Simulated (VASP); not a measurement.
Data:

```
CELL_PARAMETERS angstrom
      3.96274     0.00000     0.00000
      0.00000     3.96274     0.00000
      0.00000     0.00000     3.96274
ATOMIC_POSITIONS crystal
  Tl 0.00000 0.00000 0.00000
  Br 0.50000 0.50000 0.50000
```

Level of theory: optB86b-vdW, VASP's PBE PAW potentials (set 64) (plane waves; VASP 6.6.1). Settings: 520 eV cut-off, 7×7×7 Γ-centred mesh, Gaussian smearing of 0.050 eV, potentials Tl_d Br.

Give the energy at these volumes per atom, relative to the lowest: 29.24, 30.18, 31.11, 32.04, 32.98 Å³.

10.1, 2.4, 0.0, 2.1, 7.9 meV/atom. A third-order Birch-Murnaghan fit gives B0 = 25.4 GPa and B0′ = 5.1.

The compound is TlBr in the CsCl type structure. It was relaxed first.
